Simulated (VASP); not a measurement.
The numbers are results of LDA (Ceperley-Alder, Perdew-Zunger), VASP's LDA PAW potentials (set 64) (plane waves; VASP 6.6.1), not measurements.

VASP input:

### INCAR
```
NELM = 100   ! most electronic steps
SIGMA = 0.05   ! width (eV)
IBRION = 2
LATTICE_CONSTRAINTS = .FALSE. .FALSE. .TRUE.
ISIF = 3
LASPH = T   ! aspherical one-centre terms
ENCUT = 620   ! plane-wave cut-off (eV)
SYSTEM = C
LCHARG = F
EDIFF = 1E-6   ! SCF stop (eV)
NSW = 30   ! most ionic steps
LREAL = F   ! projection in real space or not
LWAVE = F
PREC = Accurate
ALGO = Normal   ! blocked Davidson
ISMEAR = 0   ! Gaussian
EDIFFG = -0.01   ! ionic stop
```

### POSCAR
```
C
1
    3.5001347505     0.0000000000     0.0000000000
    0.0000000000     2.5004460483     0.0000000000
    0.0000000000     0.0000000000     2.5016156974
C
4
Direct
  0.0000119821   0.0000000000   0.0000000000
  0.2499880179   0.0000000000   0.5000000000
  0.5000119821   0.5000000000   0.5000000000
  0.7499880179   0.5000000000   0.0000000000
```

### KPOINTS
```
Automatic mesh
0
Gamma
6 9 9
0 0 0
```

POTCAR, in this order: C (LDA.64 set). Program: vasp_std.

The run wrote:

**OUTCAR**
```
 ion  position               nearest neighbor table
   1  0.000  0.000  0.000-   4 1.53   4 1.53   2 1.53   2 1.53
   2  0.250  0.000  0.500-   3 1.53   3 1.53   1 1.53   1 1.53
   3  0.500  0.500  0.500-   2 1.53   2 1.53   4 1.53   4 1.53
   4  0.750  0.500  0.000-   1 1.53   1 1.53   3 1.53   3 1.53
  LATTYP: Found a simple orthorhombic cell.
 ALAT       =     2.5004460483
 B/A-ratio  =     1.0004677762
 C/A-ratio  =     1.3998041481
 Subroutine PRICEL returns following result:
  LATTYP: Found a body centered orthorhombic cell.
 ALAT       =     2.5004460483
 B/A-ratio  =     1.0004677762
 C/A-ratio  =     1.3998041481
 Subroutine GETGRP returns: Found  8 space group operations
The static configuration has the point symmetry C_2v.
 The point group associated with its full space group is D_2h.
The dynamic configuration has the point symmetry C_2v.
 Subroutine INISYM returns: Found  8 space group operations
 Subroutine IBZKPT returns following result:
 Found    100 irreducible k-points:

 Following reciprocal coordinates:
            Coordinates               Weight
  0.000000  0.000000  0.000000      1.000000
  0.166667  0.000000  0.000000      2.000000
  0.333333  0.000000  0.000000      2.000000
  0.500000  0.000000  0.000000      1.000000
  0.000000  0.111111  0.000000      2.000000
  0.166667  0.111111  0.000000      4.000000
  0.333333  0.111111  0.000000      4.000000
  0.500000  0.111111  0.000000      2.000000
  0.000000  0.222222  0.000000      2.000000
  0.166667  0.222222  0.000000      4.000000
  0.333333  0.222222  0.000000      4.000000
  0.500000  0.222222  0.000000      2.000000
  0.000000  0.333333  0.000000      2.000000
  0.166667  0.333333  0.000000      4.000000
  0.333333  0.333333  0.000000      4.000000
  0.500000  0.333333  0.000000      2.000000
...
```

OSZICAR:
```
       N       E                     dE             d eps       ncg     rms          rms(c)
DAV:   1     0.361115694291E+02    0.36112E+02   -0.98832E+03  2400   0.151E+03
DAV:   2    -0.396813974206E+02   -0.75793E+02   -0.69977E+02  3444   0.232E+02
DAV:   3    -0.422358007574E+02   -0.25544E+01   -0.25390E+01  3112   0.411E+01
DAV:   4    -0.422607122968E+02   -0.24912E-01   -0.24885E-01  2972   0.446E+00
DAV:   5    -0.422611467129E+02   -0.43442E-03   -0.43411E-03  3044   0.521E-01    0.838E+00
DAV:   6    -0.409552127672E+02    0.13059E+01   -0.91183E-01  2592   0.757E+00    0.487E+00
DAV:   7    -0.405013040288E+02    0.45391E+00   -0.10268E+00  2724   0.814E+00    0.107E+00
DAV:   8    -0.405006871604E+02    0.61687E-03   -0.18572E-02  2944   0.120E+00    0.456E-02
DAV:   9    -0.405006723418E+02    0.14819E-04   -0.23463E-04  2880   0.136E-01    0.242E-02
DAV:  10    -0.405006768403E+02   -0.44985E-05   -0.70820E-06  2964   0.241E-02    0.404E-03
DAV:  11    -0.405006764626E+02    0.37767E-06   -0.82737E-07  2036   0.784E-03
   1 F= -.40500676E+02 E0= -.40500676E+02  d E =-.405007E+02
```

File OUTCAR:
```
------------------------ aborting loop because EDIFF is reached ----------------------------------------
  FORCE on cell =-STRESS in cart. coord.  units (eV):
  Direction    XX          YY          ZZ          XY          YZ          ZX
  --------------------------------------------------------------------------------------
  Total        1.3957231      0.0739649     -0.0018934      0.0000000      0.0000000      0.0000000
  in kB      102.1379178      5.4126913     -0.1385591      0.0000000      0.0000000      0.0000000
  external PRESSURE =      35.8040166 kB  Pullay stress =       0.0000000 kB
  volume of cell :       21.89
      direct lattice vectors                 reciprocal lattice vectors
     3.500134751  0.000000000  0.000000000     0.285703286  0.000000000  0.000000000
     0.000000000  2.500446048  0.000000000     0.000000000  0.399928645  0.000000000
     0.000000000  0.000000000  2.501615697     0.000000000  0.000000000  0.399741655
 POSITION                                       TOTAL-FORCE (eV/Angst)
 -----------------------------------------------------------------------------------
      0.00004      0.00000      0.00000        -0.001047      0.000000      0.000000
      0.87499      0.00000      1.25081         0.001047      0.000000      0.000000
      1.75011      1.25022      1.25081        -0.001047     -0.000000      0.000000
      2.62506      1.25022      0.00000         0.001047     -0.000000      0.000000
 -----------------------------------------------------------------------------------
    total drift:                                0.000000     -0.000000     -0.000000
  FREE ENERGIE OF THE ION-ELECTRON SYSTEM (eV)
  ---------------------------------------------------
  free  energy   TOTEN  =       -40.5006764626 eV

  energy  without entropy=      -40.5006764626  energy(sigma->0) =      -40.50067646

 reached required accuracy - stopping structural energy minimisation
```
(Selected blocks of OUTCAR.)

The compound is C in the diamond structure. This cell is bulk, without vacuum or surfaces, strained as in a (110) film: the in-plane strain is held at -1 % along x and +0 % along y, and the length along z is free to relax.
